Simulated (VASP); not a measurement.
Consider the following.

```
CELL_PARAMETERS angstrom
      1.60543    -2.78069     0.00000
      1.60543     2.78069     0.00000
      0.00000     0.00000    15.33338
ATOMIC_POSITIONS crystal
  W  0.33333 0.66667 0.25000
  W  0.66667 0.33333 0.75000
  S  0.33333 0.66667 0.85254
  S  0.66667 0.33333 0.35254
  S  0.66667 0.33333 0.14746
  S  0.33333 0.66667 0.64746
```

All values below come from RPBE GGA, VASP's PBE PAW potentials (set 64) (plane waves; VASP). Numerical set-up: 520 eV cut-off, 9×9×2 Γ-centred mesh, tetrahedra with Blöchl corrections, potentials W_sv S.

Without a dispersion term in the relaxation, distances and binding between the weakly bound layers, chains or molecules are unreliable, and so is what depends on them. Unless said otherwise, spin-orbit coupling is left out, though it shifts the bands of the heavy elements here.

Problem. Tabulate the total density of states (states/eV per cell) against energy (eV; zero at the valence-band maximum or, without a gap, the Fermi level).

Solution. 
(E (eV), DOS (states/eV)): (-9.99, 0.00); (-9.77, 0.00); (-9.66, 0.00); (-9.44, 0.00); (-9.22, 0.00); (-9.00, 0.00); (-8.90, 0.00); (-8.68, 0.00); (-8.46, 0.00); (-8.24, 0.00); (-8.13, 0.00); (-7.91, 0.00); (-7.69, 0.00); (-7.47, 0.00); (-7.37, 0.00); (-7.15, 0.00); (-6.93, 0.00); (-6.82, 0.00); (-6.60, 0.00); (-6.38, 2.03); (-6.16, 3.08); (-6.05, 3.48); (-5.84, 7.32); (-5.62, 5.50); (-5.40, 2.14); (-5.29, 2.72); (-5.07, 3.33); (-4.85, 3.52); (-4.63, 4.18); (-4.52, 9.68); (-4.31, 6.12); (-4.09, 1.67); (-3.98, 1.78); (-3.76, 2.84); (-3.54, 14.6); (-3.32, 4.96); (-3.21, 3.50); (-2.99, 3.30); (-2.78, 5.00); (-2.56, 2.82); (-2.45, 6.78); (-2.23, 10.4); (-2.01, 4.24); (-1.79, 5.68); (-1.68, 5.96); (-1.46, 2.39); (-1.25, 1.86); (-1.03, 6.00); (-0.92, 6.53); (-0.70, 3.75); (-0.48, 2.57); (-0.37, 1.94); (-0.15, 0.61); (0.06, 0.00); (0.28, 0.00); (0.39, 0.00); (0.61, 0.00); (0.83, 0.00); (1.05, 0.00); (1.16, 0.00); (1.38, 0.00); (1.59, 0.11); (1.81, 0.82); (1.92, 2.98); (2.14, 7.49); (2.36, 8.14); (2.47, 10.8); (2.69, 5.70); (2.91, 4.77); (3.12, 4.26); (3.23, 5.18); (3.45, 2.16); (3.67, 1.44); (3.89, 0.52); (4.00, 0.17); (4.22, 0.00); (4.44, 0.00); (4.65, 0.00); (4.76, 0.00); (4.98, 0.00)
Within 2 eV below the valence-band maximum the largest weight inside VASP's projection spheres is W d, then S p.

The compound is WS2 in the 2H layered structure. It was relaxed first, which changed the volume by +29 %.
